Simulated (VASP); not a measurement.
A convergence study with VASP on GaP (zinc blende): a few settings are varied, all else stays as given below, so the limit is that of these other settings.

```
GaP
1.0
    0.00000     2.72500     2.72500
    2.72500     0.00000     2.72500
    2.72500     2.72500     0.00000
Ga P
1 1
Direct
  0.00000   0.00000   0.00000
  0.25000   0.25000   0.25000
```

Computed with PBEsol GGA, VASP's PBE PAW potentials (set 64) (plane waves; VASP). The last row used: 550 eV cut-off, 15×15×15 Γ-centred mesh, second-order Methfessel-Paxton smearing of 0.40 eV, potentials Ga_d P.

Gaps are read on the run's mesh, which can miss a band edge.

| setting | E (eV/atom) | pressure (GPa) | gap on the mesh (eV) | irreducible k-points |
|---|---|---|---|---|
| ISMEAR = -1, SIGMA = 0.01, 4×4×4 mesh | -4.8863 | -0.16 | 1.484 | 8 |
| ISMEAR = -1, SIGMA = 0.1, 4×4×4 mesh | -4.8862 | -0.16 | 1.484 | 8 |
| ISMEAR = 0, SIGMA = 0.01, 4×4×4 mesh | -4.8863 | -0.16 | 1.484 | 8 |
| ISMEAR = 0, SIGMA = 0.2, 4×4×4 mesh | -4.8863 | -0.16 | 1.484 | 8 |
| ISMEAR = 1, SIGMA = 0.05, 4×4×4 mesh | -4.8862 | -0.16 | 1.484 | 8 |
| ISMEAR = 1, SIGMA = 0.2, 4×4×4 mesh | -4.8861 | -0.16 | 1.484 | 8 |
| ISMEAR = 2, SIGMA = 0.05, 4×4×4 mesh | -4.8862 | -0.16 | 1.484 | 8 |
| ISMEAR = 2, SIGMA = 0.2, 4×4×4 mesh | -4.8861 | -0.16 | 1.484 | 8 |
| ISMEAR = -1, SIGMA = 0.01, 9×9×9 mesh | -4.9611 | -0.59 | 1.471 | 35 |
| ISMEAR = -1, SIGMA = 0.2, 9×9×9 mesh | -4.9605 | -0.59 | 1.471 | 35 |
| ISMEAR = 0, SIGMA = 0.01, 9×9×9 mesh | -4.9611 | -0.59 | 1.471 | 35 |
| ISMEAR = 0, SIGMA = 0.4, 9×9×9 mesh | … | -0.59 | 1.471 | 35 |
| ISMEAR = 1, SIGMA = 0.05, 9×9×9 mesh | -4.9611 | -0.59 | 1.471 | 35 |
| ISMEAR = 1, SIGMA = 0.4, 9×9×9 mesh | -4.9609 | -0.60 | 1.471 | 35 |
| ISMEAR = 2, SIGMA = 0.05, 9×9×9 mesh | -4.9611 | -0.59 | 1.471 | 35 |
| ISMEAR = 2, SIGMA = 0.4, 9×9×9 mesh | -4.9609 | -0.59 | 1.471 | 35 |
| ISMEAR = -1, SIGMA = 0.05, 15×15×15 mesh | -4.9617 | -0.58 | 1.483 | 120 |
| ISMEAR = -1, SIGMA = 0.2, 15×15×15 mesh | -4.9611 | -0.58 | 1.483 | 120 |
| ISMEAR = 0, SIGMA = 0.1, 15×15×15 mesh | -4.9617 | -0.58 | 1.483 | 120 |
| ISMEAR = 0, SIGMA = 0.4, 15×15×15 mesh | -4.9616 | -0.58 | 1.483 | 120 |
| ISMEAR = 1, SIGMA = 0.1, 15×15×15 mesh | -4.9617 | -0.58 | 1.483 | 120 |
| ISMEAR = 1, SIGMA = 0.4, 15×15×15 mesh | -4.9617 | -0.60 | 1.483 | 120 |
| ISMEAR = 2, SIGMA = 0.1, 15×15×15 mesh | -4.9617 | -0.58 | 1.483 | 120 |
| ISMEAR = 2, SIGMA = 0.4, 15×15×15 mesh | -4.9616 | -0.59 | 1.483 | 120 |

Question: Fill in the missing entries.

Answer: 
- ISMEAR = 0, SIGMA = 0.4, 9×9×9 mesh, E (eV/atom): -4.9610

Left out are rungs that failed or repeat a setting and relaxations that didn't move; long series are thinned to 24 rows.

The compound is GaP in the zinc blende structure. The cell was not relaxed at this level.
